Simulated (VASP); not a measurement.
# Lu2SiO5 (P4/mmm) in VASP: single point with PBE

Aim: the single point of Lu2SiO5 with PBE.

Program: VASP 6.6.1. These are calculated values, not measurements. Logs are shortened: lines on timing, memory, paths and dates and some standing lists are left out, and cuts for length are marked.

## 1. The cell of the first run

It takes space group P4/mmm (No. 123, tetragonal). Conventional cell: a = 3.710 Å, b = 3.710 Å, c = 6.733 Å, α = 90.00°, β = 90.00°, γ = 90.00°. Within 3.5 Å of Lu (site symmetry 4/mmm) lie 12 O at 2.62 to 2.86 Å and 2 Si at 3.37 Å. Lu (site symmetry 4/mmm) has 8 O at 2.21 Å and 4 Si at 2.62 Å within 2.9 Å. Si (site symmetry 4/mmm) has 8 O at 2.21 Å and 4 Lu at 2.62 Å within 2.9 Å. Within 2.9 Å of O (site symmetry 2mm) lie 4 Lu at 2.21 to 2.86 Å and 2 Si at 2.21 Å and 7 O at 2.39 to 2.86 Å. O (site symmetry 4/mmm) has 6 Lu at 2.62 to 3.37 Å and 8 O at 2.86 Å within 3.5 Å.

The cell was generated, and may not be a known phase.

## 2. Single point, PBE

Contents of INCAR:

```
SYSTEM = Lu2SiO5
PREC = Accurate
ENCUT = 600
EDIFF = 1E-6
ISMEAR = 0
SIGMA = 0.15
LREAL = .FALSE.
LASPH = .TRUE.
NELM = 120
ALGO = Normal
ISIF = 2
LWAVE = .FALSE.
LCHARG = .FALSE.
GGA = PE
NBANDS = 52
GGA_COMPAT = .FALSE.
```

Contents of KPOINTS:

```
Automatic mesh
0
G
  3 3 2
  0 0 0
```

Contents of POSCAR:

```
Lu2SiO5
1.0
    3.7098795007      0.0000000000      0.0000000000
    0.0000000000      3.7098795007      0.0000000000
    0.0000000000      0.0000000000      6.7333609052
Lu Si O
2 1 5
Direct
    0.5000000000      0.5000000000      0.0000000000
    0.0000000000      0.0000000000      0.5000000000
    0.5000000000      0.5000000000      0.5000000000
    0.5000000000      0.0000000000      0.3226203704
    0.0000000000      0.5000000000      0.3226203704
    0.5000000000      0.0000000000      0.6773796296
    0.0000000000      0.5000000000      0.6773796296
    0.0000000000      0.0000000000      0.0000000000
```

Potentials or basis: VASP PAW PBE potentials, release 64 (Lu, Si, O).

Started as:

```bash
> cat potpaw_PBE.64/Lu/POTCAR potpaw_PBE.64/Si/POTCAR potpaw_PBE.64/O/POTCAR > POTCAR
> mpirun -np 1 vasp_std > vasp.out
```

OUTCAR:

```text
SYSTEM = Lu2SiO5
   PREC = Accurate
   ENCUT = 600
   EDIFF = 1E-6
   ISMEAR = 0
   LREAL = .FALSE.
   LASPH = .TRUE.
   NELM = 120
   ISIF = 2
   GGA = PE

 ion  position               nearest neighbor table
   1  0.500  0.500  0.000-   8 2.62   8 2.62   8 2.62   8 2.62   4 2.86   4 2.86   6 2.86   5 2.86
                             5 2.86   7 2.86   6 2.86   7 2.86   3 3.37   3 3.37
   2  0.000  0.000  0.500-   4 2.21   5 2.21   6 2.21   7 2.21   5 2.21   7 2.21   4 2.21   6 2.21
                             3 2.62   3 2.62   3 2.62   3 2.62
   3  0.500  0.500  0.500-   4 2.21   5 2.21   6 2.21   7 2.21   4 2.21   6 2.21   5 2.21   7 2.21
                             2 2.62   2 2.62   2 2.62   2 2.62   1 3.37   1 3.37
   4  0.500  0.000  0.323-   2 2.21   3 2.21   3 2.21   2 2.21   1 2.86   1 2.86
   5  0.000  0.500  0.323-   2 2.21   3 2.21   2 2.21   3 2.21   1 2.86   1 2.86
   6  0.500  0.000  0.677-   2 2.21   3 2.21   3 2.21   2 2.21   1 2.86   1 2.86
   7  0.000  0.500  0.677-   2 2.21   3 2.21   2 2.21   3 2.21   1 2.86   1 2.86
   8  0.000  0.000  0.000-   1 2.62   1 2.62   1 2.62   1 2.62

  LATTYP: Found a simple tetragonal cell.
 ALAT       =     3.7098795007
 C/A-ratio  =     1.8149810267

  Lattice vectors:

 A1 = (   3.7098795007,   0.0000000000,   0.0000000000)
 A2 = (   0.0000000000,   3.7098795007,   0.0000000000)
 A3 = (   0.0000000000,   0.0000000000,   6.7333609052)

Analysis of symmetry for initial positions (statically):
=====================================================================
 Subroutine PRICEL returns:
 Original cell was already a primitive cell.

 Routine SETGRP: Setting up the symmetry group for a
 simple tetragonal supercell.

 Subroutine GETGRP returns: Found 16 space group operations
 (whereof 16 operations were pure point group operations)
 out of a pool of 16 trial point group operations.

The static configuration has the point symmetry D_4h.

Analysis of symmetry for dynamics (positions and initial velocities):
=====================================================================
 Subroutine PRICEL returns:
 Original cell was already a primitive cell.

 Routine SETGRP: Setting up the symmetry group for a
 simple tetragonal supercell.

 Subroutine GETGRP returns: Found 16 space group operations
 (whereof 16 operations were pure point group operations)
 out of a pool of 16 trial point group operations.

The dynamic configuration has the point symmetry D_4h.

 Subroutine INISYM returns: Found 16 space group operations
 (whereof 16 operations are pure point group operations),
 and found     1 'primitive' translations

----------------------------------------------------------------------------------------

                                     Primitive cell

  volume of cell :      92.6726

  direct lattice vectors                    reciprocal lattice vectors
     3.709879501  0.000000000  0.000000000     0.269550534  0.000000000  0.000000000
     0.000000000  3.709879501  0.000000000     0.000000000  0.269550534  0.000000000
     0.000000000  0.000000000  6.733360905     0.000000000  0.000000000  0.148514243

  length of vectors
     3.709879501  3.709879501  6.733360905     0.269550534  0.269550534  0.148514243

  position of ions in fractional coordinates (direct lattice)
     0.500000000  0.500000000  0.000000000
     0.000000000  0.000000000  0.500000000
     0.500000000  0.500000000  0.500000000
     0.500000000  0.000000000  0.322620370
     0.000000000  0.500000000  0.322620370
     0.500000000  0.000000000  0.677379630
     0.000000000  0.500000000  0.677379630
     0.000000000  0.000000000  0.000000000

  ion indices of the primitive-cell ions
   primitive index   ion index
                 1           1
                 2           2
                 3           3
                 4           4
                 5           5
                 6           6
                 7           7
                 8           8

----------------------------------------------------------------------------------------

 KPOINTS: Automatic mesh

Automatic generation of k-mesh.
 Grid dimensions read from file:
 generate k-points for:    3    3    2

 Generating k-lattice:

  Cartesian coordinates                     Fractional coordinates (reciprocal lattice)
     0.089850178  0.000000000  0.000000000     0.333333333  0.000000000  0.000000000
     0.000000000  0.089850178  0.000000000     0.000000000  0.333333333  0.000000000
     0.000000000  0.000000000  0.074257122     0.000000000  0.000000000  0.500000000

  Length of vectors
     0.089850178  0.089850178  0.074257122

  Shift w.r.t. Gamma in fractional coordinates (k-lattice)
     0.000000000  0.000000000  0.000000000

 Subroutine IBZKPT returns following result:
 ===========================================

 Found      6 irreducible k-points:

 Following reciprocal coordinates:
            Coordinates               Weight
  0.000000  0.000000  0.000000      1.000000
  0.333333  0.000000  0.000000      4.000000
  0.333333  0.333333  0.000000      4.000000
  0.000000  0.000000  0.500000      1.000000
  0.333333  0.000000  0.500000      4.000000
  0.333333  0.333333  0.500000      4.000000
   k-points           NKPTS =      6   k-points in BZ     NKDIM =      6   number of bands    NBANDS=     52
   number of dos      NEDOS =    301   number of ions     NIONS =      8
   total plane-waves  NPLWV =  48600
   dimension x,y,z NGX =    30 NGY =   30 NGZ =   54
   dimension x,y,z NGXF=    60 NGYF=   60 NGZF=  108
   ions per type =               2   1   5
   NGX,Y,Z   is equivalent  to a cutoff of  13.44, 13.44, 13.33 a.u.
   NGXF,Y,Z  is equivalent  to a cutoff of  26.89, 26.89, 26.67 a.u.
 SYSTEM =  Lu2SiO5
   PREC   = accura    normal or accurate (medium, high low for compatibility)
   ISTART =      0    job   : 0-new  1-cont  2-samecut
   ICHARG =      2    charge: 1-file 2-atom 10-const
   ISPIN  =      1    spin polarized calculation?
   LNONCOLLINEAR =      F non collinear calculations
   LSORBIT =      F    spin-orbit coupling
   LASPH  =      T    aspherical Exc in radial PAW
   ENCUT  =  600.0 eV  44.10 Ry    6.64 a.u.   7.41  7.41 13.45*2*pi/ulx,y,z
   NELM   =    120;   NELMIN=  2; NELMDL= -5     # of ELM steps
   EDIFF  = 0.1E-05   stopping-criterion for ELM
   LREAL  =      F    real-space projection
   EDIFFG = 0.1E-04   stopping-criterion for IOM
   NSW    =      0    number of steps for IOM
   IBRION =     -1    ionic relax: 0-MD 1-quasi-New 2-CG
   NFREE  =      0    steps in history (QN), initial steepest desc. (CG)
   ISIF   =      2    stress and relaxation
   ISYM   =      2    0-nonsym 1-usesym 2-fastsym
   POTIM  = 0.5000    time-step for ionic-motion
   TEBEG  =    0.0;   TEEND  =   0.0 temperature during run
   PSTRESS=    0.0 pullay stress
   NELECT =      84.0000    total number of electrons
   NUPDOWN=      -1.0000    fix difference up-down
   EMIN   =  10.00;   EMAX   =-10.00  energy-range for DOS
   EFERMI =   0.00;   METHOD = LEGACY
   ISMEAR =     0;   SIGMA  =   0.15  broadening in eV -4-tet -1-fermi 0-gaus
   EFERMI_NEDOS =   21; number of points for ismear=-14 and -15
   IALGO  =     38    algorithm
   IMIX   =      4    mixing-type and parameters
     AMIX     =   0.40;   BMIX     =  1.00
     AMIX_MAG =   1.60;   BMIX_MAG =  1.00
  volume/ion in A,a.u.               =      11.58        78.17
  Fermi-wavevector in a.u.,A,eV,Ry     =   1.584349  2.993985 34.152809  2.510161
  Thomas-Fermi vector in A             =   2.683980
   LORBIT       =      0    0 simple, 1 ext, 2 COOP (PROOUT), +10 PAW based schemes
   GGA     = PE    functional components
   LHFCALC =     F    Hartree Fock is set to
   AEXX    =    0.0000 exact exchange contribution
   IVDW    =     0    specifies the selected vdW correction
   LEPSILON=     F    determine dielectric tensor
   LRPA    =     F    only Hartree local field effects (RPA)
 non-spin polarized calculation
 Gauss-broadening in eV      SIGMA  =   0.15
  energy-cutoff  :      600.00
  volume of cell :       92.67
 maximum number of plane-waves:      3131
 NGX is ok and might be reduce to    30
   NGX = 15   NGY = 15   NGZ = 27

 number of electron      83.9999953 magnetization

 Free energy of the ion-electron system (eV)
  ---------------------------------------------------
  ext. energy  EPLUGINS =         0.00000000
  ---------------------------------------------------
  free energy    TOTEN  =       -52.73081476 eV

  energy without entropy =      -52.70711709  energy(sigma->0) =      -52.71896592

 E-fermi :   4.3245     XC(G=0): -11.8263

 val. band max:        4.3158147943   @ k =   0.0000   0.0000   0.0000
 cond. band min:       4.9255995081   @ k =   0.3333   0.3333   0.0000
 fundamental gap:      0.6097847138
 Fermi energy:         4.3245464642

 k-point     1 :       0.0000    0.0000    0.0000
  band No.  band energies     occupation
      1     -52.2921      2.00000
      2     -50.0443      2.00000
      3     -23.0718      2.00000
      4     -22.6922      2.00000
      5     -22.6922      2.00000
      6     -21.1894      2.00000
[... 44 lines left out ...]
     51       9.3873      0.00000
     52       9.6981      0.00000

 k-point     2 :       0.3333    0.0000    0.0000
  band No.  band energies     occupation
      1     -52.2897      2.00000
      2     -50.0384      2.00000
      3     -23.0576      2.00000
      4     -22.7942      2.00000
      5     -22.6822      2.00000
      6     -21.7265      2.00000
[... 44 lines left out ...]
     51      10.3383      0.00000
     52      10.9320      0.00000

 k-point     3 :       0.3333    0.3333    0.0000
  band No.  band energies     occupation
      1     -52.2873      2.00000
      2     -50.0327      2.00000
      3     -23.0456      2.00000
      4     -22.7787      2.00000
      5     -22.7719      2.00000
      6     -21.6881      2.00000
[... 44 lines left out ...]
     51      10.1336      0.00000
     52      10.4753      0.00000

 k-point     4 :       0.0000    0.0000    0.5000
  band No.  band energies     occupation
      1     -52.2921      2.00000
      2     -50.0443      2.00000
      3     -23.0700      2.00000
      4     -22.6922      2.00000
      5     -22.6922      2.00000
      6     -21.1895      2.00000
[... 44 lines left out ...]
     51      10.6038      0.00000
     52      10.6682      0.00000

 k-point     5 :       0.3333    0.0000    0.5000
  band No.  band energies     occupation
      1     -52.2897      2.00000
      2     -50.0384      2.00000
      3     -23.0599      2.00000
      4     -22.7947      2.00000
      5     -22.6822      2.00000
      6     -21.7222      2.00000
[... 44 lines left out ...]
     51      10.9346      0.00000
     52      11.1293      0.00000

 k-point     6 :       0.3333    0.3333    0.5000
  band No.  band energies     occupation
      1     -52.2873      2.00000
      2     -50.0327      2.00000
      3     -23.0469      2.00000
      4     -22.7782      2.00000
      5     -22.7709      2.00000
      6     -21.6873      2.00000
[... 44 lines left out ...]
     51       9.8404      0.00000
     52      10.8631      0.00000

------------------------ aborting loop because EDIFF is reached ----------------------------------------

  FORCE on cell =-STRESS in cart. coord.  units (eV):
  Direction    XX          YY          ZZ          XY          YZ          ZX
  --------------------------------------------------------------------------------------
  -------------------------------------------------------------------------------------
  Total        0.5409793      0.5409793      0.5873500      0.0000000      0.0000000      0.0000000
  in kB        9.3527582      9.3527582     10.1544425      0.0000000      0.0000000      0.0000000
  external PRESSURE =       9.6199863 kB  Pullay stress =       0.0000000 kB

 VOLUME and BASIS-vectors are now :
 -----------------------------------------------------------------------------
  energy-cutoff  :      600.00
  volume of cell :       92.67
      direct lattice vectors                 reciprocal lattice vectors
     3.709879501  0.000000000  0.000000000     0.269550534  0.000000000  0.000000000
     0.000000000  3.709879501  0.000000000     0.000000000  0.269550534  0.000000000
     0.000000000  0.000000000  6.733360905     0.000000000  0.000000000  0.148514243

 POSITION                                       TOTAL-FORCE (eV/Angst)
 -----------------------------------------------------------------------------------
      1.85494      1.85494      0.00000        -0.000000      0.000000     -0.000000
      0.00000      0.00000      3.36668        -0.000000      0.000000     -0.000000
      1.85494      1.85494      3.36668        -0.000000      0.000000     -0.000000
      1.85494      0.00000      2.17232        -0.000000     -0.000000     -0.086481
      0.00000      1.85494      2.17232         0.000000     -0.000000     -0.086481
      1.85494      0.00000      4.56104         0.000000     -0.000000      0.086481
      0.00000      1.85494      4.56104         0.000000      0.000000      0.086481
      0.00000      0.00000      0.00000        -0.000000      0.000000     -0.000000
 -----------------------------------------------------------------------------------
    total drift:                                0.000000      0.000000     -0.000000

  FREE ENERGIE OF THE ION-ELECTRON SYSTEM (eV)
  ---------------------------------------------------
  free  energy   TOTEN  =       -52.7308147561 eV

  energy  without entropy=      -52.7071170872  energy(sigma->0) =      -52.71896592
```

Wall time 70 s (1 thread of Intel Xeon 8481C, shared host); peak memory 0.23 GiB.

What came out:

```yaml
Free_energy: -52.7308 eV
Pressure: 1.0 GPa
Largest_force: 0.086 eV/Å
Band_gap_on_the_k_mesh: zero (bands 42 and 43 overlap by 0.22 eV)
```

Forces on the atoms (eV/Å):
```
Lu   0.000  0.000  0.000
Lu   0.000  0.000  0.000
Si   0.000  0.000  0.000
O    0.000  0.000 -0.086
O    0.000  0.000 -0.086
O    0.000  0.000  0.086
O    0.000  0.000  0.086
O    0.000  0.000  0.000
```

Caveat: the k points lie up to 0.56 Å⁻¹ apart; semilocal functionals underestimate gaps, and a narrow one can read as zero; spin-orbit coupling is left out, which moves the levels of the heavy elements.

The gap in the log of VASP goes by the Fermi energy; the results here count the filled bands.